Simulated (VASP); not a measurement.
OSZICAR of a VASP run on Pt:

**OSZICAR**
```
       N       E                     dE             d eps       ncg     rms          rms(c)
DAV:   1    -0.542030623445E+02   -0.54203E+02   -0.78329E-01 18294   0.430E+00    0.621E+00
DAV:   2    -0.912484937309E+02   -0.37045E+02   -0.95105E+01 19190   0.800E+01    0.517E+01
DAV:   3    -0.550185229228E+02    0.36230E+02   -0.71267E+01 18004   0.383E+01    0.148E+01
DAV:   4    -0.542820179446E+02    0.73650E+00   -0.62443E+00 13176   0.102E+01    0.734E+00
DAV:   5    -0.539697703396E+02    0.31225E+00   -0.15629E+00 13848   0.554E+00    0.103E+00
DAV:   6    -0.539720330213E+02   -0.22627E-02   -0.77598E-02 13130   0.160E+00    0.858E-01
DAV:   7    -0.539700356790E+02    0.19973E-02   -0.15639E-02 13438   0.806E-01    0.700E-01
DAV:   8    -0.539721506187E+02   -0.21149E-02   -0.25744E-03 13636   0.242E-01    0.924E-01
DAV:   9    -0.539708353204E+02    0.13153E-02   -0.12898E-03 13558   0.219E-01    0.703E-01
DAV:  10    -0.539690679849E+02    0.17673E-02   -0.41248E-03 13846   0.377E-01    0.375E-01
DAV:  11    -0.539688992025E+02    0.16878E-03   -0.62028E-04 13298   0.157E-01    0.347E-01
DAV:  12    -0.539686596264E+02    0.23958E-03   -0.14686E-04 13650   0.601E-02    0.264E-01
DAV:  13    -0.539683785883E+02    0.28104E-03   -0.51120E-04 13818   0.117E-01    0.104E-01
DAV:  14    -0.539683397004E+02    0.38888E-04   -0.95718E-05 13672   0.487E-02    0.379E-02
DAV:  15    -0.539683368648E+02    0.28356E-05   -0.18227E-05 10796   0.196E-02    0.142E-02
DAV:  16    -0.539683362497E+02    0.61508E-06   -0.10551E-06  6926   0.582E-03
   1 F= -.53968336E+02 E0= -.53967769E+02  d E =-.170025E-02
```

**Question.** Which electronic solver shows in the log?

**Answer.** It is blocked Davidson (ALGO = Normal, or the opening steps of other solvers). The INCAR had ALGO = Normal.

**Question.** Can the final energy be trusted as converged?

**Answer.** The calculation finished and met its thresholds. It stopped with EDIFF = 1E-6, NELM = 100 (PBE GGA, plane waves, VASP's PBE PAW potentials (set 64)).

The cell is a stack of nine (111) planes of fcc Pt with a slip along <112> at one boundary, left unrelaxed: atoms there come within 2.30 Å, and forces reach 4.5 eV/Å. So the energy isn't that of perfect fcc Pt. VASP also warned that the highest band is occupied at some k-points. The electronic loop has converged for the bands it had, but the energy can't be trusted until it is checked with more bands.
